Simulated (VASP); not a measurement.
Method: PBE GGA, VASP's PBE PAW potentials (set 64) (plane waves; VASP 6.6.1).

Input for VASP

### POSCAR
```
Si on CeO2
1
    3.8402970000     0.0000000000     0.0000000000
   -1.9201480000     3.3257950000     0.0000000000
    0.0000000000     0.0000000000    32.0637380000
O Ce Si
6 3 6
Direct
  0.6666670000   0.3333330000   0.2342038848
  0.3333330000   0.6666670000   0.3311775643
  0.0000000000   0.0000000000   0.2831516289
  0.0000000000   0.0000000000   0.4288458036
  0.6666670000   0.3333330000   0.3800559639
  0.3333330000   0.6666670000   0.4779905152
  0.3333330000   0.6666670000   0.2566294665
  0.0000000000   0.0000000000   0.3554839526
  0.6666670000   0.3333330000   0.4530281193
  0.0000000000   0.0000000000   0.5703688803
  0.3333330000   0.6666670000   0.5461241858
  0.6666670000   0.3333330000   0.6684479228
  0.0000000000   0.0000000000   0.6439692465
  0.3333330000   0.6666670000   0.7662417959
  0.6666670000   0.3333330000   0.7418200697
```

### KPOINTS
```
Automatic mesh
0
Gamma
7 7 1
0 0 0
```

### INCAR
```
ISMEAR = 1   ! Methfessel-Paxton
IDIPOL = 3
LREAL = Auto
LMAXMIX = 6   ! l cut-off of mixed one-centre charges
GGA = PE
ISIF = 2   ! forces and stress, cell fixed
SYSTEM = Si on CeO2
DIPOL = 0.5 0.5 0.5
NELMIN = 4
IBRION = 2
LWAVE = .True.
EDIFFG = -0.03   ! ionic stop
SIGMA = 0.1   ! width (eV)
ENCUT = 450   ! plane-wave cut-off (eV)
SYMPREC = 1E-4
NSW = 120
LCHARG = .False.
ALGO = Normal
EDIFF = 1E-5
LDIPOL = .True.
LASPH = .True.
PREC = Normal
NELM = 100   ! most electronic steps
```

POTCAR, in this order: O Ce Si (PBE.64 set). Program: vasp_std.

The run wrote:

File OSZICAR:
```
...
       N       E                     dE             d eps       ncg     rms          rms(c)
DAV:   1    -0.109614120476E+03    0.70317E-04   -0.17416E-01   951   0.191E+00    0.123E-01
DAV:   2    -0.109644605841E+03   -0.30485E-01   -0.16985E-01  1464   0.888E-01    0.437E+00
DAV:   3    -0.109620214178E+03    0.24392E-01   -0.22410E-01  1584   0.799E-01    0.974E-01
DAV:   4    -0.109615461814E+03    0.47524E-02   -0.50736E-03  1600   0.343E-01    0.391E-01
DAV:   5    -0.109616556281E+03   -0.10945E-02   -0.20726E-02  1535   0.319E-01    0.835E-01
DAV:   6    -0.109614632669E+03    0.19236E-02   -0.11459E-02  1504   0.264E-01    0.117E-01
DAV:   7    -0.109614686102E+03   -0.53432E-04   -0.40815E-04  1262   0.661E-02    0.591E-02
DAV:   8    -0.109614778220E+03   -0.92118E-04   -0.11737E-04  1016   0.510E-02    0.126E-01
DAV:   9    -0.109614674333E+03    0.10389E-03   -0.10042E-04   872   0.475E-02    0.384E-02
DAV:  10    -0.109614673366E+03    0.96712E-06   -0.73788E-06   792   0.225E-02
  38 F= -.10961467E+03 E0= -.10961857E+03  d E =-.483457E-03
       N       E                     dE             d eps       ncg     rms          rms(c)
DAV:   1    -0.109614460700E+03    0.21363E-03   -0.95058E-02   952   0.141E+00    0.959E-02
DAV:   2    -0.109629653993E+03   -0.15193E-01   -0.75941E-02  1496   0.666E-01    0.290E+00
DAV:   3    -0.109615900813E+03    0.13753E-01   -0.11441E-01  1487   0.558E-01    0.544E-01
DAV:   4    -0.109615514606E+03    0.38621E-03   -0.37601E-03  1552   0.236E-01    0.351E-01
DAV:   5    -0.109614870294E+03    0.64431E-03   -0.21142E-03  1655   0.139E-01    0.162E-01
DAV:   6    -0.109614823770E+03    0.46524E-04   -0.14937E-03  1280   0.105E-01    0.143E-01
DAV:   7    -0.109614776115E+03    0.47655E-04   -0.40569E-04  1086   0.676E-02    0.530E-02
DAV:   8    -0.109614797188E+03   -0.21073E-04   -0.48312E-05   896   0.366E-02    0.719E-02
DAV:   9    -0.109614764009E+03    0.33179E-04   -0.17724E-05   768   0.291E-02    0.211E-02
DAV:  10    -0.109614762123E+03    0.18854E-05   -0.12671E-06   743   0.176E-02
  39 F= -.10961476E+03 E0= -.10961870E+03  d E =-.572215E-03
       N       E                     dE             d eps       ncg     rms          rms(c)
DAV:   1    -0.109614530842E+03    0.23317E-03   -0.18633E-01   914   0.183E+00    0.963E-02
DAV:   2    -0.109630538863E+03   -0.16008E-01   -0.86926E-02  1488   0.739E-01    0.321E+00
DAV:   3    -0.109617656871E+03    0.12882E-01   -0.14401E-01  1591   0.602E-01    0.728E-01
DAV:   4    -0.109616123419E+03    0.15335E-02   -0.45833E-03  1608   0.287E-01    0.427E-01
DAV:   5    -0.109615882371E+03    0.24105E-03   -0.59369E-03  1624   0.216E-01    0.507E-01
DAV:   6    -0.109615069478E+03    0.81289E-03   -0.56664E-03  1455   0.178E-01    0.635E-02
DAV:   7    -0.109615256577E+03   -0.18710E-03   -0.36165E-04  1248   0.688E-02    0.165E-01
DAV:   8    -0.109615163791E+03    0.92786E-04   -0.52803E-04  1152   0.858E-02    0.128E-01
DAV:   9    -0.109615086514E+03    0.77277E-04   -0.20656E-04   872   0.541E-02    0.274E-02
DAV:  10    -0.109615088460E+03   -0.19462E-05   -0.18890E-05   840   0.270E-02
  40 F= -.10961509E+03 E0= -.10961899E+03  d E =-.326337E-03
       N       E                     dE             d eps       ncg     rms          rms(c)
DAV:   1    -0.109615057830E+03    0.28683E-04   -0.13533E-02  1004   0.494E-01    0.426E-02
DAV:   2    -0.109642405516E+03   -0.27348E-01   -0.21394E-02  1616   0.579E-01    0.167E+00
DAV:   3    -0.109614891640E+03    0.27514E-01   -0.14746E-02  1494   0.529E-01    0.227E-01
DAV:   4    -0.109615382622E+03   -0.49098E-03   -0.39012E-03  1416   0.150E-01    0.397E-01
DAV:   5    -0.109615211615E+03    0.17101E-03   -0.26474E-03  1335   0.104E-01    0.181E-01
DAV:   6    -0.109615088402E+03    0.12321E-03   -0.79437E-04  1182   0.865E-02    0.526E-02
DAV:   7    -0.109615104672E+03   -0.16270E-04   -0.12287E-04   848   0.410E-02    0.532E-02
DAV:   8    -0.109615111278E+03   -0.66061E-05   -0.84773E-05   814   0.381E-02
  41 F= -.10961511E+03 E0= -.10961896E+03  d E =-.349154E-03
       N       E                     dE             d eps       ncg     rms          rms(c)
DAV:   1    -0.109614942518E+03    0.16215E-03   -0.10366E-01   914   0.140E+00    0.643E-02
DAV:   2    -0.109624408358E+03   -0.94658E-02   -0.10150E-02  1576   0.566E-01    0.112E+00
DAV:   3    -0.109615846420E+03    0.85619E-02   -0.74498E-03  1663   0.360E-01    0.424E-01
DAV:   4    -0.109615782338E+03    0.64081E-04   -0.64018E-03  1632   0.180E-01    0.497E-01
DAV:   5    -0.109615511184E+03    0.27115E-03   -0.38665E-03  1504   0.135E-01    0.226E-01
DAV:   6    -0.109615330444E+03    0.18074E-03   -0.12043E-03  1167   0.921E-02    0.671E-02
DAV:   7    -0.109615545814E+03   -0.21537E-03   -0.36168E-04  1264   0.763E-02    0.192E-01
DAV:   8    -0.109615328903E+03    0.21691E-03   -0.27475E-04   991   0.629E-02    0.374E-02
DAV:   9    -0.109615339157E+03   -0.10254E-04   -0.71731E-05   896   0.346E-02    0.468E-02
DAV:  10    -0.109615334810E+03    0.43471E-05   -0.10088E-05   672   0.227E-02
  42 F= -.10961533E+03 E0= -.10961921E+03  d E =-.223532E-03
       N       E                     dE             d eps       ncg     rms          rms(c)
DAV:   1    -0.109614957666E+03    0.38149E-03   -0.11146E-01   916   0.145E+00    0.799E-02
DAV:   2    -0.109654296869E+03   -0.39339E-01   -0.44957E-02  1600   0.893E-01    0.188E+00
DAV:   3    -0.109615032851E+03    0.39264E-01   -0.16238E-02  1527   0.674E-01    0.267E-01
DAV:   4    -0.109616085213E+03   -0.10524E-02   -0.73502E-03  1632   0.189E-01    0.648E-01
DAV:   5    -0.109615958328E+03    0.12688E-03   -0.85222E-03  1527   0.213E-01    0.320E-01
DAV:   6    -0.109615381863E+03    0.57647E-03   -0.20045E-03  1400   0.142E-01    0.926E-02
DAV:   7    -0.109615621299E+03   -0.23944E-03   -0.65148E-04  1272   0.863E-02    0.245E-01
DAV:   8    -0.109615361123E+03    0.26018E-03   -0.49064E-04  1032   0.730E-02    0.216E-02
DAV:   9    -0.109615389565E+03   -0.28442E-04   -0.48052E-05   840   0.334E-02    0.644E-02
DAV:  10    -0.109615372744E+03    0.16821E-04   -0.29258E-05   695   0.270E-02    0.242E-02
DAV:  11    -0.109615378904E+03   -0.61598E-05   -0.45039E-06   664   0.171E-02
  43 F= -.10961538E+03 E0= -.10961922E+03  d E =-.267626E-03
       N       E                     dE             d eps       ncg     rms          rms(c)
DAV:   1    -0.109615367049E+03    0.56950E-05   -0.36402E-03   960   0.262E-01    0.141E-02
DAV:   2    -0.109617069796E+03   -0.17027E-02   -0.22574E-03  1608   0.175E-01    0.515E-01
DAV:   3    -0.109615365400E+03    0.17044E-02   -0.14656E-03  1352   0.132E-01    0.776E-02
DAV:   4    -0.109615387913E+03   -0.22513E-04   -0.32610E-04  1063   0.524E-02    0.753E-02
DAV:   5    -0.109615401781E+03   -0.13869E-04   -0.18879E-04   839   0.377E-02    0.103E-01
DAV:   6    -0.109615381282E+03    0.20499E-04   -0.85936E-05   800   0.279E-02    0.265E-02
DAV:   7    -0.109615383200E+03   -0.19176E-05   -0.14266E-05   774   0.164E-02
  44 F= -.10961538E+03 E0= -.10961931E+03  d E =-.271922E-03
       N       E                     dE             d eps       ncg     rms          rms(c)
DAV:   1    -0.109615302953E+03    0.78329E-04   -0.18694E-02   924   0.595E-01    0.306E-02
DAV:   2    -0.109622188837E+03   -0.68859E-02   -0.67060E-03  1600   0.341E-01    0.109E+00
DAV:   3    -0.109615428272E+03    0.67606E-02   -0.10366E-02  1591   0.270E-01    0.266E-01
DAV:   4    -0.109615448546E+03   -0.20274E-04   -0.15034E-03  1368   0.933E-02    0.181E-01
DAV:   5    -0.109615464361E+03   -0.15815E-04   -0.10994E-03  1302   0.869E-02    0.145E-01
DAV:   6    -0.109615371254E+03    0.93106E-04   -0.57023E-04  1080   0.675E-02    0.421E-02
DAV:   7    -0.109615385153E+03   -0.13899E-04   -0.39717E-05   864   0.311E-02    0.460E-02
DAV:   8    -0.109615376848E+03    0.83053E-05   -0.16225E-05   736   0.224E-02
  45 F= -.10961538E+03 E0= -.10961926E+03  d E =-.265570E-03
```

**OUTCAR**
```
------------------------ aborting loop because EDIFF is reached ----------------------------------------
  FORCE on cell =-STRESS in cart. coord.  units (eV):
  Direction    XX          YY          ZZ          XY          YZ          ZX
  --------------------------------------------------------------------------------------
  Total       -0.1696255     -0.1696255     -1.4792168     -0.0000000      0.0000000     -0.0000000
  in kB       -0.6636319     -0.6636320     -5.7871931     -0.0000001      0.0000000     -0.0000000
  external PRESSURE =      -2.3714857 kB  Pullay stress =       0.0000000 kB
  volume of cell :      409.52
      direct lattice vectors                 reciprocal lattice vectors
     3.840297000  0.000000000  0.000000000     0.260396527  0.150339955  0.000000000
    -1.920148000  3.325795000  0.000000000     0.000000000  0.300679988  0.000000000
     0.000000000  0.000000000 32.063738000     0.000000000  0.000000000  0.031187880
 POSITION                                       TOTAL-FORCE (eV/Angst)
 -----------------------------------------------------------------------------------
      1.92015      1.10860      7.37778         0.000000     -0.000000      0.006236
     -0.00000      2.21720     10.55476        -0.000000      0.000000     -0.013838
     -0.00000      0.00000      8.98754         0.000000     -0.000000      0.019135
      0.00000      0.00000     13.91250         0.000000     -0.000000     -0.007948
      1.92015      1.10860     12.24150        -0.000000      0.000000      0.003860
     -0.00000      2.21720     15.76732         0.000000     -0.000000     -0.015643
     -0.00000      2.21720      8.15634         0.000000     -0.000000      0.012034
     -0.00000      0.00000     11.30429         0.000000     -0.000000     -0.001887
      1.92015      1.10860     14.47225        -0.000000     -0.000000     -0.003256
     -0.00000      0.00000     18.28493         0.000000     -0.000000     -0.006671
     -0.00000      2.21720     17.46425        -0.000000     -0.000000      0.011789
      1.92015      1.10860     21.42988         0.000000     -0.000000      0.027214
     -0.00000      0.00000     20.64967        -0.000000     -0.000000     -0.023023
     -0.00000      2.21720     24.45035         0.000000     -0.000000      0.009495
      1.92015      1.10860     23.80284         0.000000     -0.000000     -0.017498
 -----------------------------------------------------------------------------------
    total drift:                               -0.000002     -0.000260     -0.013810
  FREE ENERGIE OF THE ION-ELECTRON SYSTEM (eV)
  ---------------------------------------------------
  free  energy   TOTEN  =      -109.6153768478 eV

  energy  without entropy=     -109.6270388243  energy(sigma->0) =     -109.61926417

 reached required accuracy - stopping structural energy minimisation
```
(Selected blocks of OUTCAR.)

File CONTCAR:
```
Si on CeO2
   1.00000000000000
     3.8402970000000001    0.0000000000000000    0.0000000000000000
    -1.9201480000000000    3.3257949999999998    0.0000000000000000
     0.0000000000000000    0.0000000000000000   32.0637380000000007
  O               Ce              Si
     6     3     6
Direct
     0.6666669999999968    0.3333330000000032    0.2300972075303387
     0.3333330000000032    0.6666669999999968    0.3291804644605335
     0.0000000000000000    0.0000000000000000    0.2803023617099846
     0.0000000000000000    0.0000000000000000    0.4339015234204274
     0.6666669999999968    0.3333330000000032    0.3817863627223301
     0.3333330000000032    0.6666669999999968    0.4917491783123515
     0.3333330000000032    0.6666669999999968    0.2543789779551797
     0.0000000000000000    0.0000000000000000    0.3525568555875233
     0.6666669999999968    0.3333330000000032    0.4513587858850475
     0.0000000000000000    0.0000000000000000    0.5702680866833011
     0.3333330000000032    0.6666669999999968    0.5446728589777525
     0.6666669999999968    0.3333330000000032    0.6683525135118632
     0.0000000000000000    0.0000000000000000    0.6440193090209868
     0.3333330000000032    0.6666669999999968    0.7625544343393070
     0.6666669999999968    0.3333330000000032    0.7423600799830637
```

### OUTCAR
```
 val. band max:        2.1888130474   @ k =   0.2857   0.1429   0.0000

 cond. band min:       2.1940022137   @ k =   0.0000   0.0000   0.0000


 Fermi energy:         2.1922597533

 k-point     1 :       0.0000    0.0000    0.0000
  band No.  band energies     occupation
      1     -32.6529      2.00000
      2     -32.3044      2.00000
      3     -32.1843      2.00000
      4     -18.3336      2.00000
      5     -17.7795      2.00000
      6     -17.1716      2.00000
      7     -16.2339      2.00000
      8     -15.7387      2.00000
      9     -15.5485      2.00000
     10     -15.1219      2.00000
     11     -15.1219      2.00000
     12     -14.7079      2.00000
     13     -14.7078      2.00000
     14     -14.5277      2.00000
     15     -14.5277      2.00000
     16     -14.3840      2.00000
     17     -13.4907      2.00000
     18     -12.5885      2.00000
     19      -9.7580      2.00000
     20      -9.0151      2.00000
     21      -8.0805      2.00000
     22      -4.8812      2.00000
     23      -3.7130      2.00000
     24      -3.7128      2.00000
     25      -3.3620      2.00000
     26      -3.2951      2.00000
     27      -3.2949      2.00000
     28      -3.1310      2.00000
     29      -2.7546      2.00000
     30      -2.7544      2.00000
     31      -2.1097      2.00000
     32      -1.8744      2.00000
     33      -1.8741      2.00000
     34      -1.4225      2.00000
     35      -0.9359      2.00000
     36      -0.8856      2.00000
     37      -0.8853      2.00000
     38      -0.7530      2.00000
     39      -0.6433      2.00000
     40      -0.2473      2.00000
     41      -0.2470      2.00000
     42       0.9010      2.00000
     43       0.9011      2.00000
     44       1.3317      2.00000
     45       1.3317      2.00000
     46       1.7717      2.00000
     47       1.7717      2.00000
     48       2.1442      1.71891
     49       2.1940      0.97051
     50       2.3416     -0.05591
     51       2.3416     -0.05591
...
```

The cell was held fixed and includes vacuum, so the printed stress and pressure are not those of a bulk material.

The cell is a stack of two materials on one in-plane lattice. The run is not spin-polarised, so no magnetic state was tried. No U was set on the Ce 4f shell, whose electrons plain PBE tends to delocalise, so the partly filled bands at the Fermi level may be an artefact of the functional. VASP warned that the highest band is occupied, so more bands are needed.
